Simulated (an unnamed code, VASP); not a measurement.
# GaN (generalised stacking fault on (001) of GaN (basal glide set)): VASP beside the unnamed code, part 2 of 2

One calculation is typed for both programs; each brings its own data sets. How far apart do they land? The cell is taken from a series of runs on this material, whose earlier steps may have relaxed, scaled, displaced or heated it; both programs get it as it stands.

VASP 6.6.1 and the unnamed code.

So far. Step 2 (VASP: single point, PBEsol, pair 1): The run ends at a pressure of -5.77 GPa, with forces up to 1.3 eV/Å.

**4. Side by side**

Known differences besides the potentials themselves: the cutoff is 420 eV in the unnamed code and 520 eV in VASP; the unnamed code makes its cores anew for this functional, VASP keeps those of its PBE data sets. Total energies have different zeros and are not compared.

The two programs side by side:

| quantity | unnamed code | VASP | difference |
| --- | --- | --- | --- |
| gap on the k mesh (eV) | 1.517 | 1.532 | -0.015 |

Forces on 7 of the 16 atoms, those with the largest forces and the largest differences (eV/Å; atoms numbered as in POSCAR):

| atom | unnamed code x, y, z | VASP x, y, z |
| --- | --- | --- |
| N1 | -1.121, 0.647, 0.020 | -1.104, 0.637, 0.014 |
| N2 | -0.013, 0.008, 0.002 | -0.013, 0.008, 0.002 |
| N8 | 0.043, -0.025, 0.019 | 0.043, -0.025, 0.019 |
| Ga9 | -0.034, 0.019, -0.010 | -0.034, 0.020, -0.011 |
| Ga12 | 0.001, 0.000, 0.012 | 0.000, 0.000, 0.012 |
| Ga15 | 0.015, -0.009, -0.008 | 0.016, -0.009, -0.007 |
| Ga16 | 1.113, -0.643, -0.025 | 1.096, -0.633, -0.018 |

The forces differ by 4.3 meV/Å r.m.s., which is 1.7 % of the r.m.s. force of 0.260 eV/Å (both taken over all components). A gap on the mesh is an upper bound, since the band edges may lie between its points.

**5. VASP: single point, PBEsol, pair 2**

With cell and atoms fixed, the geometry can't cause a difference; cores, projectors, grids and the points listed under the comparison can.

INCAR

```
SYSTEM = GaN
PREC = Accurate
ENCUT = 520
EDIFF = 1E-06
NELM = 120
ISMEAR = -1
SIGMA = 0.025
LREAL = .FALSE.
ALGO = Normal
GGA = PS
NBANDS = 89
LORBIT = 11
LWAVE = .FALSE.
LCHARG = .FALSE.
ISIF = 2
LASPH = .TRUE.
GGA_COMPAT = .FALSE.
EFERMI = MIDGAP
KPAR = 4
```

POSCAR

```
GaN
1.0
    3.2200000000      0.0000000000      0.0000000000
   -1.6100000000      2.7886000000      0.0000000000
    0.3220000000     -0.1859100000     20.9600000000
N Ga
8 8
Direct
    0.3152300000      0.6847700000      0.2715300000
    0.9736400000      0.0263600000      0.3955000000
    0.2986700000      0.7013300000      0.5201100000
    0.9570000000      0.0430000000      0.6447300000
    0.2820300000      0.7179700000      0.7693500000
    0.9403900000      0.0596100000      0.8939500000
    0.2654300000      0.7345700000      0.0185400000
    0.9238100000      0.0761900000      0.1430500000
    0.3090200000      0.6909800000      0.3647500000
    0.9674000000      0.0326000000      0.4892400000
    0.2924200000      0.7075800000      0.6138400000
    0.9507700000      0.0492300000      0.7384500000
    0.2758000000      0.7242000000      0.8630700000
    0.9341600000      0.0658400000      0.9876800000
    0.2591800000      0.7408200000      0.1123000000
    0.9175700000      0.0824300000      0.2366700000
```

KPOINTS

```
Automatic mesh
0
Gamma
6 6 1
0 0 0
```

The projector-augmented-wave data sets are N and Ga_d (PBE family, release 64).

The run is started by

```sh
$ mpirun -np 4 vasp_std
```

Numbers of over 12 decimals in the logs are rounded to 6 here.

Log:

```text
[banner, memory and clock lines left out]
running    4 mpi-ranks, on    1 nodes
[...]
[... a notice as in an earlier step ...]

 LDA part: xc-table for (Slater+PW92), standard interpolation
 POSCAR, INCAR and KPOINTS ok, starting setup
[...]
entering main loop
       N       E                     dE             d eps       ncg     rms          rms(c)
DAV:   1     0.200691444131E+04    0.20069E+04   -0.57676E+04  2570   0.297E+03
DAV:   2     0.406308316763E+03   -0.16006E+04   -0.14966E+04  2314   0.856E+02
DAV:   3    -0.603320940409E+02   -0.46664E+03   -0.43740E+03  2868   0.278E+02
DAV:   4    -0.114406886679E+03   -0.54075E+02   -0.52891E+02  2604   0.978E+01
[...]
DAV:  15    -0.104505987546E+03    0.99165E-05   -0.42900E-05  3444   0.741E-02    0.212E-02
DAV:  16    -0.104505984338E+03    0.32076E-05   -0.19736E-05  3156   0.518E-02    0.323E-03
DAV:  17    -0.104505985091E+03   -0.75272E-06   -0.80087E-06  2148   0.293E-02
   1 F= -.10450599E+03 E0= -.10450599E+03  d E =-.218791E-11
```

From OUTCAR (step 5):

```text
  Total       -6.7299781     -5.5012545     -5.5219804      1.0640994      0.7785483     -1.3484852
  in kB      -57.2915878    -46.8315945    -47.0080323      9.0585653      6.6276989    -11.4795111
  external PRESSURE =     -50.3770715 kB  Pullay stress =       0.0000000 kB

 POSITION                                       TOTAL-FORCE (eV/Angst)
 -----------------------------------------------------------------------------------
     -0.00001      1.85907      5.69127        -1.260922      0.727993     -0.012299
      3.22003     -0.00002      8.28968        -0.027577      0.015922      0.004489
      0.00005      1.85904     10.90151        -0.001733      0.001001      0.000169
      3.21991      0.00005     13.51354         0.001566     -0.000904     -0.007759
     -0.00006      1.85910     16.12558         0.000781     -0.000451     -0.010438
      3.21994      0.00003     18.73719         0.000797     -0.000460     -0.004010
     -0.32200      2.04498      0.38860        -0.002195      0.001267      0.005313
      2.89806      0.18587      2.99833         0.052368     -0.030235      0.008535
      0.00002      1.85906      7.64516        -0.042720      0.024664     -0.014354
      3.22008     -0.00005     10.25447        -0.005990      0.003458     -0.001724
      0.00005      1.85904     12.86609        -0.001596      0.000921      0.006214
      3.22000     -0.00000     15.47791        -0.000678      0.000392      0.010924
      0.00002      1.85905     18.08995        -0.000560      0.000324      0.006224
      3.22003     -0.00002     20.70177         0.000828     -0.000478     -0.000483
     -0.32200      2.04497      2.35381         0.030828     -0.017798     -0.009883
      2.89807      0.18586      4.96060         1.256803     -0.725615      0.019083
 -----------------------------------------------------------------------------------
    total drift:                               -0.000459      0.000277      0.000045

  FREE ENERGIE OF THE ION-ELECTRON SYSTEM (eV)
  ---------------------------------------------------
  free  energy   TOTEN  =      -104.5059850908 eV

  energy  without entropy=     -104.5059850908  energy(sigma->0) =     -104.50598509

[... 1 part as in an earlier step ...]

[... 2 further parts left out ...]
[key lines of the parts left out:]
E-fermi :   5.9208
```

The run ends at a pressure of -5.04 GPa, with forces up to 1.5 eV/Å.

**6. The unnamed code: single point, PBEsol, pair 2**

The same cell, functional, mesh and smearing now go to the unnamed code, which takes its cutoff from its data sets.

The cell is taken from a series of runs on this material, whose earlier steps may have relaxed, scaled, displaced or heated it; both programs get it as it stands.

input.yaml

```yaml
crystal:
  lattice:
    - [3.22, 0.0, 0.0]
    - [-1.61, 2.7886, 0.0]
    - [0.322, -0.18591, 20.96]
  atoms:
    - { symbol: "N", position: [0.31523, 0.68477, 0.27153] }
    - { symbol: Ga, position: [0.30902, 0.69098, 0.36475] }
    - { symbol: "N", position: [0.97364, 0.02636, 0.3955] }
    - { symbol: Ga, position: [0.9674, 0.0326, 0.48924] }
    - { symbol: "N", position: [0.29867, 0.70133, 0.52011] }
    - { symbol: Ga, position: [0.29242, 0.70758, 0.61384] }
    - { symbol: "N", position: [0.957, 0.043, 0.64473] }
    - { symbol: Ga, position: [0.95077, 0.04923, 0.73845] }
    - { symbol: "N", position: [0.28203, 0.71797, 0.76935] }
    - { symbol: Ga, position: [0.2758, 0.7242, 0.86307] }
    - { symbol: "N", position: [0.94039, 0.05961, 0.89395] }
    - { symbol: Ga, position: [0.93416, 0.06584, 0.98768] }
    - { symbol: "N", position: [0.26543, 0.73457, 0.01854] }
    - { symbol: Ga, position: [0.25918, 0.74082, 0.1123] }
    - { symbol: "N", position: [0.92381, 0.07619, 0.14305] }
    - { symbol: Ga, position: [0.91757, 0.08243, 0.23667] }
kpoints:
  mp_grid: { grid: [6, 6, 1] }
hamiltonian:
  xc: pbesol
scf:
  occupations: { method: fermi_dirac, width: 0.025 }
output:
  forces: true
```

The run is started by

```sh
$ dft run input.yaml --threads 4 --pin off --max-ram 8192MiB --backend cpu --events-out ev --progress --plain --runs-dir out
```

Log:

```text
[...]
Crystal: 16 atoms, lattice volume = 188.206 Å³
Basis set: ecut = 420 eV, 3739 PW (Γ), exchange–correlation on 48×48×288 points (8 copies of the dense FFT grid, shifted against one another)
Bands: 88, of which v1, the nominal top of the filled ones, is band 72 counted from 1 (71 counted from 0)
Symmetry: 2 space group operations
[...]
k-points: 13 of 36 (time reversal used)
[...]
atom   5  N     -0.00180889     0.00104436    -0.00175369
  atom   6  Ga    -0.00176870     0.00102116     0.00773202
  atom   7  N      0.00146093    -0.00084347    -0.01009387
  atom   8  Ga    -0.00070259     0.00040564     0.01247464
[...]
atom  13  N     -0.00233586     0.00134861     0.00360982
  atom  14  Ga     0.03072069    -0.01773660    -0.00853543
  atom  15  N      0.05227149    -0.03017896     0.00796046
  atom  16  Ga     1.27717271    -0.73737601    -0.00033421
  max |Σ_I F_I| component: 1.00e-5 eV/Å
[key lines of the parts left out:]
SCF converged after 8 iterations
Free energy (F): -32982.205880 eV
Fermi energy:    10.152405 eV
```

It took 5 s on 4 threads of Arm Neoverse V1, shared host; peak memory 0.66 GiB.

**7. Side by side**

The two programs side by side:

| quantity | unnamed code | VASP | difference |
| --- | --- | --- | --- |
| gap on the k mesh (eV) | 1.199 | 1.209 | -0.010 |

Forces on 7 of the 16 atoms, those with the largest forces and the largest differences (eV/Å; atoms numbered as in POSCAR):

| atom | unnamed code x, y, z | VASP x, y, z |
| --- | --- | --- |
| N1 | -1.283, 0.740, 0.004 | -1.261, 0.728, -0.012 |
| N2 | -0.028, 0.016, 0.003 | -0.028, 0.016, 0.004 |
| N5 | 0.001, 0.000, -0.013 | 0.001, 0.000, -0.010 |
| N8 | 0.052, -0.030, 0.008 | 0.052, -0.030, 0.009 |
| Ga9 | -0.041, 0.024, -0.009 | -0.043, 0.025, -0.014 |
| Ga15 | 0.031, -0.018, -0.009 | 0.031, -0.018, -0.010 |
| Ga16 | 1.277, -0.737, 0.000 | 1.257, -0.726, 0.019 |

The forces differ by 6.3 meV/Å r.m.s., which is 2.1 % of the r.m.s. force of 0.297 eV/Å (both taken over all components). A gap on the mesh is an upper bound, since the band edges may lie between its points.

**8. VASP: single point, PBEsol, pair 3**

A single point takes one fixed geometry, so differences don't come from the geometry; what else differs is listed under the comparison.

INCAR is that of step 5.

POSCAR

```
GaN
1.0
    3.2200000000      0.0000000000      0.0000000000
   -1.6100000000      2.7886000000      0.0000000000
    0.4830000000     -0.2788600000     20.9600000000
N Ga
8 8
Direct
    0.3060400000      0.6939600000      0.2729600000
    0.9603700000      0.0396300000      0.3962700000
    0.2812600000      0.7187400000      0.5206200000
    0.9355200000      0.0644800000      0.6449700000
    0.2564000000      0.7436000000      0.7693300000
    0.9106400000      0.0893600000      0.8936900000
    0.2315200000      0.7684800000      0.0180400000
    0.8857800000      0.1142200000      0.1422600000
    0.2967800000      0.7032200000      0.3655600000
    0.9510300000      0.0489700000      0.4897200000
    0.2719400000      0.7280600000      0.6140500000
    0.9261500000      0.0738500000      0.7384100000
    0.2470600000      0.7529400000      0.8627700000
    0.9012900000      0.0987100000      0.9871400000
    0.2221800000      0.7778200000      0.1115000000
    0.8764400000      0.1235600000      0.2355300000
```

KPOINTS is that of step 5.

The run is started by

```sh
$ mpirun -np 4 vasp_std
```

Log:

```text
[... set-up lines as in an earlier step ...]
 entering main loop
       N       E                     dE             d eps       ncg     rms          rms(c)
DAV:   1     0.200651917481E+04    0.20065E+04   -0.57940E+04  2571   0.298E+03
DAV:   2     0.400676146114E+03   -0.16058E+04   -0.15071E+04  2314   0.850E+02
DAV:   3    -0.635179923029E+02   -0.46419E+03   -0.43726E+03  2916   0.277E+02
DAV:   4    -0.114704940752E+03   -0.51187E+02   -0.50172E+02  2586   0.954E+01
[...]
DAV:  15    -0.104245783134E+03    0.25451E-05   -0.29889E-05  3092   0.977E-02    0.218E-02
DAV:  16    -0.104245780700E+03    0.24338E-05   -0.22107E-05  3436   0.550E-02    0.314E-03
DAV:  17    -0.104245781315E+03   -0.61440E-06   -0.91746E-06  2388   0.354E-02
   1 F= -.10424578E+03 E0= -.10424578E+03  d E =-.164692E-09
```

Hardware: 4 MPI ranks of AMD EPYC 9R45 (Zen 5), shared host.

Parts of OUTCAR (step 8):

```text
  Total       -5.9864068     -4.8504103     -4.5526818      0.9837958      0.6796437     -1.1771784
  in kB      -50.9616447    -41.2910270    -38.7564962      8.3749489      5.7857347    -10.0211950
  external PRESSURE =     -43.6697226 kB  Pullay stress =       0.0000000 kB

 POSITION                                       TOTAL-FORCE (eV/Angst)
 -----------------------------------------------------------------------------------
      0.00001      1.85906      5.72124        -0.945227      0.545727     -0.015259
      3.21999      0.00001      8.30582        -0.040237      0.023231      0.009537
     -0.00005      1.85910     10.91220        -0.001878      0.001084      0.001351
      3.22008     -0.00005     13.51857        -0.000450      0.000260     -0.003388
     -0.00000      1.85907     16.12516        -0.000436      0.000252     -0.003859
      3.22004     -0.00003     18.73174        -0.000461      0.000266     -0.001802
     -0.48305      2.13795      0.37812        -0.005437      0.003139      0.001879
      2.73703      0.27884      2.98177         0.034404     -0.019863      0.006945
      0.00001      1.85906      7.66214        -0.028832      0.016646     -0.017780
      3.22001     -0.00001     10.26453        -0.007916      0.004570     -0.005511
      0.00006      1.85903     12.87049        -0.000050      0.000029      0.006290
      3.21996      0.00003     15.47707         0.000441     -0.000255      0.003948
      0.00002      1.85906     18.08366        -0.000603      0.000348      0.004801
      3.22002     -0.00001     20.69045         0.001775     -0.001025     -0.004364
     -0.48302      2.13794      2.33704         0.044153     -0.025491     -0.005282
      2.73697      0.27888      4.93671         0.950755     -0.548918      0.022493
 -----------------------------------------------------------------------------------
    total drift:                                0.001120     -0.000644      0.000311

  FREE ENERGIE OF THE ION-ELECTRON SYSTEM (eV)
  ---------------------------------------------------
  free  energy   TOTEN  =      -104.2457813147 eV

  energy  without entropy=     -104.2457813145  energy(sigma->0) =     -104.24578131

[... 1 part as in an earlier step ...]

[... 2 further parts left out ...]
[key lines of the parts left out:]
E-fermi :   6.0067
```

The run ends at a pressure of -4.37 GPa, with forces up to 1.1 eV/Å.

**9. The unnamed code: single point, PBEsol, pair 3**

The same cell, functional, mesh and smearing now go to the unnamed code, which takes its cutoff from its data sets.

The cell is taken from a series of runs on this material, whose earlier steps may have relaxed, scaled, displaced or heated it; both programs get it as it stands.

input.yaml

```yaml
crystal:
  lattice:
    - [3.22, 0.0, 0.0]
    - [-1.61, 2.7886, 0.0]
    - [0.483, -0.27886, 20.96]
  atoms:
    - { symbol: "N", position: [0.30604, 0.69396, 0.27296] }
    - { symbol: Ga, position: [0.29678, 0.70322, 0.36556] }
    - { symbol: "N", position: [0.96037, 0.03963, 0.39627] }
    - { symbol: Ga, position: [0.95103, 0.04897, 0.48972] }
    - { symbol: "N", position: [0.28126, 0.71874, 0.52062] }
    - { symbol: Ga, position: [0.27194, 0.72806, 0.61405] }
    - { symbol: "N", position: [0.93552, 0.06448, 0.64497] }
    - { symbol: Ga, position: [0.92615, 0.07385, 0.73841] }
    - { symbol: "N", position: [0.2564, 0.7436, 0.76933] }
    - { symbol: Ga, position: [0.24706, 0.75294, 0.86277] }
    - { symbol: "N", position: [0.91064, 0.08936, 0.89369] }
    - { symbol: Ga, position: [0.90129, 0.09871, 0.98714] }
    - { symbol: "N", position: [0.23152, 0.76848, 0.01804] }
    - { symbol: Ga, position: [0.22218, 0.77782, 0.1115] }
    - { symbol: "N", position: [0.88578, 0.11422, 0.14226] }
    - { symbol: Ga, position: [0.87644, 0.12356, 0.23553] }
kpoints:
  mp_grid: { grid: [6, 6, 1] }
hamiltonian:
  xc: pbesol
scf:
  occupations: { method: fermi_dirac, width: 0.025 }
output:
  forces: true
```

The run is started by

```sh
$ dft run input.yaml --threads 4 --pin off --max-ram 8192MiB --backend cpu --events-out ev --progress --plain --runs-dir out
```

Log:

```text
[...]
Crystal: 16 atoms, lattice volume = 188.206 Å³
Basis set: ecut = 420 eV, 3749 PW (Γ), exchange–correlation on 48×48×288 points (8 copies of the dense FFT grid, shifted against one another)
Bands: 88, of which v1, the nominal top of the filled ones, is band 72 counted from 1 (71 counted from 0)
Symmetry: 2 space group operations
[...]
k-points: 13 of 36 (time reversal used)
[...]
atom   5  N     -0.00176782     0.00102065    -0.00203351
  atom   6  Ga    -0.00044736     0.00025829     0.00931570
  atom   7  N     -0.00051917     0.00029974    -0.00660371
  atom   8  Ga     0.00057464    -0.00033177     0.00698968
[...]
atom  13  N     -0.00511914     0.00295554    -0.00128995
  atom  14  Ga     0.04397941    -0.02539152    -0.00261109
  atom  15  N      0.03425752    -0.01977859     0.00511712
  atom  16  Ga     0.96727878    -0.55845866    -0.01136149
  max |Σ_I F_I| component: 1.71e-5 eV/Å
[key lines of the parts left out:]
SCF converged after 9 iterations
Free energy (F): -32981.942745 eV
Fermi energy:    10.237584 eV
```

It took 5.9 s on 4 threads of Arm Neoverse V1, shared host; peak memory 0.67 GiB.

**10. Differences**

Both answers:

| quantity | unnamed code | VASP | difference |
| --- | --- | --- | --- |
| gap on the k mesh (eV) | 0.976 | 0.984 | -0.007 |

Forces on 7 of the 16 atoms, those with the largest forces and the largest differences (eV/Å; atoms numbered as in POSCAR):

| atom | unnamed code x, y, z | VASP x, y, z |
| --- | --- | --- |
| N1 | -0.963, 0.556, 0.012 | -0.945, 0.546, -0.015 |
| N2 | -0.040, 0.023, 0.008 | -0.040, 0.023, 0.010 |
| N8 | 0.034, -0.020, 0.005 | 0.034, -0.020, 0.007 |
| Ga9 | -0.028, 0.016, -0.009 | -0.029, 0.017, -0.018 |
| Ga10 | -0.008, 0.005, -0.002 | -0.008, 0.005, -0.006 |
| Ga15 | 0.044, -0.025, -0.003 | 0.044, -0.025, -0.005 |
| Ga16 | 0.967, -0.558, -0.011 | 0.951, -0.549, 0.022 |

The forces differ by 7.7 meV/Å r.m.s., which is 3.4 % of the r.m.s. force of 0.224 eV/Å (both taken over all components). A gap on the mesh is an upper bound, since the band edges may lie between its points.

**11. Summary of results**

```
r.m.s. force difference (single point, PBEsol, pair 1) : 1.7 % of the r.m.s. force
r.m.s. force difference (single point, PBEsol, pair 2) : 2.1 % of the r.m.s. force
r.m.s. force difference (single point, PBEsol, pair 3) : 3.4 % of the r.m.s. force
```

What this shows: The r.m.s. force difference is 3.4 % of the r.m.s. force (single point, PBEsol, pair 3), beyond the 3 % picked in this series as the mark of a large difference. 5 further pairs of this series are not shown here. Such differences can come from data sets, numerical settings and the points named under the comparisons, not from the functional's error against experiment.

[Lines on the potential files, build, host, timing and source positions are cut from VASP's logs without a mark.]

[Logs are printed without paths, hosts, clocks, repeated set-up lines and the standing remarks that a program may print on its own settings, such as how far it seeks lower states.]

[Hosts, paths, dates, database ids (printed as entryN), source tags and the programs' standing remarks are cut or masked in the printed files.]

[VASP runs that did not converge can be left out without a line of their own.]
